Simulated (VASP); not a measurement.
Method: PBEsol GGA, VASP's PBE PAW potentials (set 64) (plane waves; VASP).

VASP input:

**POSCAR**
```
GaP
1
    5.5811057500     0.0000000000     0.0000000000
    0.0000000000     3.9624215230     0.0000000000
    0.0000000000     0.0000000000     3.7546829189
Ga P
2 2
Direct
  0.0000000000   0.0000000000   1.0000000000
  0.5000000000   0.5000000000   0.5000000000
  0.2500000000   1.0000000000   0.5000000000
  0.7500000000   0.5000000000   1.0000000000
```

### INCAR
```
SYSTEM  =  GaP
PREC  =  Accurate; ENCUT  =  500; LREAL  =  .FALSE.
LASPH  =  .TRUE.
EDIFF  =  1E-6; NELM  =  100; ALGO  =  Normal
LMAXMIX  =  4
ISMEAR  =  0; SIGMA  =  0.05
GGA  =  PS
IBRION  =  2; NSW  =  30; ISIF  =  3
EDIFFG  =  -0.01
LWAVE  =  .FALSE.; LCHARG  =  .FALSE.
LATTICE_CONSTRAINTS  =  .FALSE. .FALSE. .TRUE.
```

**KPOINTS**
```
Automatic mesh
0
Gamma
4 6 6
0 0 0
```

POTCAR, in this order: Ga_d P (PBE.64 set). Program: vasp_std.

Output of the run:

### OSZICAR
```
       N       E                     dE             d eps       ncg     rms          rms(c)
DAV:   1     0.222017622045E+03    0.22202E+03   -0.17363E+04  2158   0.231E+03
DAV:   2     0.436883157224E+01   -0.21765E+03   -0.21241E+03  2274   0.454E+02
DAV:   3    -0.195064952156E+02   -0.23875E+02   -0.23555E+02  2472   0.124E+02
DAV:   4    -0.202886177233E+02   -0.78212E+00   -0.78080E+00  2746   0.234E+01
DAV:   5    -0.203054967377E+02   -0.16879E-01   -0.16873E-01  2672   0.311E+00    0.571E+00
DAV:   6    -0.198167048160E+02    0.48879E+00   -0.10046E+00  3012   0.161E+01    0.343E+00
DAV:   7    -0.197467300399E+02    0.69975E-01   -0.37654E-01  2476   0.383E+00    0.132E+00
DAV:   8    -0.197428881467E+02    0.38419E-02   -0.67125E-02  2586   0.371E+00    0.223E-01
DAV:   9    -0.197425074725E+02    0.38067E-03   -0.85621E-03  2688   0.178E+00    0.738E-02
DAV:  10    -0.197425685294E+02   -0.61057E-04   -0.95239E-04  2660   0.343E-01    0.379E-02
DAV:  11    -0.197426400145E+02   -0.71485E-04   -0.18411E-04  2754   0.961E-02    0.204E-02
DAV:  12    -0.197426355280E+02    0.44865E-05   -0.17350E-05  2530   0.366E-02    0.149E-02
DAV:  13    -0.197426348647E+02    0.66335E-06   -0.78276E-06  2160   0.197E-02
   1 F= -.19742635E+02 E0= -.19742635E+02  d E =-.197426E+02
       N       E                     dE             d eps       ncg     rms          rms(c)
DAV:   1    -0.198728856099E+02   -0.13025E+00   -0.53340E+00  2666   0.261E+01    0.234E+00
DAV:   2    -0.197965421795E+02    0.76343E-01   -0.58561E-01  2750   0.108E+01    0.114E+00
DAV:   3    -0.197599115045E+02    0.36631E-01   -0.67253E-02  3092   0.291E+00    0.330E-01
DAV:   4    -0.197577607657E+02    0.21507E-02   -0.13177E-02  2530   0.107E+00    0.848E-02
DAV:   5    -0.197575765018E+02    0.18426E-03   -0.12841E-03  2560   0.329E-01    0.439E-02
DAV:   6    -0.197575536321E+02    0.22870E-04   -0.10327E-04  3350   0.870E-02    0.146E-02
DAV:   7    -0.197575517842E+02    0.18478E-05   -0.11204E-05  2586   0.408E-02    0.619E-03
DAV:   8    -0.197575515716E+02    0.21263E-06   -0.13199E-06  1458   0.121E-02
   2 F= -.19757552E+02 E0= -.19757552E+02  d E =-.149167E-01
       N       E                     dE             d eps       ncg     rms          rms(c)
DAV:   1    -0.197690288349E+02   -0.11477E-01   -0.39816E-01  2690   0.663E+00    0.655E-01
DAV:   2    -0.197628933771E+02    0.61355E-02   -0.41124E-02  2724   0.306E+00    0.317E-01
DAV:   3    -0.197601342742E+02    0.27591E-02   -0.54747E-03  3156   0.880E-01    0.923E-02
DAV:   4    -0.197599868443E+02    0.14743E-03   -0.11123E-03  2390   0.315E-01    0.238E-02
DAV:   5    -0.197599747584E+02    0.12086E-04   -0.99637E-05  2746   0.912E-02    0.102E-02
DAV:   6    -0.197599741474E+02    0.61107E-06   -0.81824E-06  2430   0.270E-02
   3 F= -.19759974E+02 E0= -.19759974E+02  d E =-.173393E-01
       N       E                     dE             d eps       ncg     rms          rms(c)
DAV:   1    -0.197599926537E+02   -0.17895E-04   -0.10847E-03  2698   0.352E-01    0.335E-02
DAV:   2    -0.197599758335E+02    0.16820E-04   -0.11089E-04  2778   0.161E-01    0.164E-02
DAV:   3    -0.197599682939E+02    0.75396E-05   -0.15302E-05  3092   0.473E-02    0.460E-03
DAV:   4    -0.197599678115E+02    0.48238E-06   -0.30370E-06  1854   0.173E-02
   4 F= -.19759968E+02 E0= -.19759968E+02  d E =-.173329E-01
       N       E                     dE             d eps       ncg     rms          rms(c)
DAV:   1    -0.197607184562E+02   -0.75016E-03   -0.27907E-02  2890   0.169E+00    0.153E-01
DAV:   2    -0.197603213156E+02    0.39714E-03   -0.19477E-03  2770   0.672E-01    0.760E-02
DAV:   3    -0.197601795250E+02    0.14179E-03   -0.33335E-04  3200   0.223E-01    0.204E-02
DAV:   4    -0.197601728181E+02    0.67069E-05   -0.62210E-05  2286   0.890E-02    0.778E-03
DAV:   5    -0.197601725413E+02    0.27678E-06   -0.53506E-06  2392   0.298E-02
   5 F= -.19760173E+02 E0= -.19760173E+02  d E =-.204730E-03
```

OUTCAR:
```
------------------------ aborting loop because EDIFF is reached ----------------------------------------
  FORCE on cell =-STRESS in cart. coord.  units (eV):
  Direction    XX          YY          ZZ          XY          YZ          ZX
  --------------------------------------------------------------------------------------
  Total       -2.2588684     -2.8928378     -0.0136297      0.0000000      0.0000000      0.0000000
  in kB      -43.0724492    -55.1610755     -0.2598940      0.0000000      0.0000000      0.0000000
  external PRESSURE =     -32.8311396 kB  Pullay stress =       0.0000000 kB
  volume of cell :       84.02
      direct lattice vectors                 reciprocal lattice vectors
     5.581105750  0.000000000  0.000000000     0.179175963  0.000000000  0.000000000
     0.000000000  3.962421523  0.000000000     0.000000000  0.252370929  0.000000000
     0.000000000  0.000000000  3.799452461     0.000000000  0.000000000  0.263195818
  FREE ENERGIE OF THE ION-ELECTRON SYSTEM (eV)
  ---------------------------------------------------
  free  energy   TOTEN  =       -19.7601725413 eV

  energy  without entropy=      -19.7601725413  energy(sigma->0) =      -19.76017254

 reached required accuracy - stopping structural energy minimisation
```
(Selected blocks of OUTCAR.)

**CONTCAR**
```
GaP
   1.00000000000000
     5.5811057499999999    0.0000000000000000    0.0000000000000000
     0.0000000000000000    3.9624215230000002    0.0000000000000000
     0.0000000000000000    0.0000000000000000    3.7994524605443099
  Ga              P
     2     2
Direct
     0.9975522402824376    0.0000000000000000    0.0000000000000000
     0.4975522402824377    0.5000000000000000    0.5000000000000000
     0.2524477597175623    0.0000000000000000    0.5000000000000000
     0.7524477597175624    0.5000000000000000    0.0000000000000000
```

The compound is GaP in the zinc blende structure. This bulk cell, without vacuum, models a (110) film held at an in-plane strain of roughly +3 % along both axes. The two in-plane lengths aren't exactly in the ratio of cubic zinc blende, so measured from a cubic cell the two strains differ slightly. Symmetry was kept, so distortions that lower it aren't found.
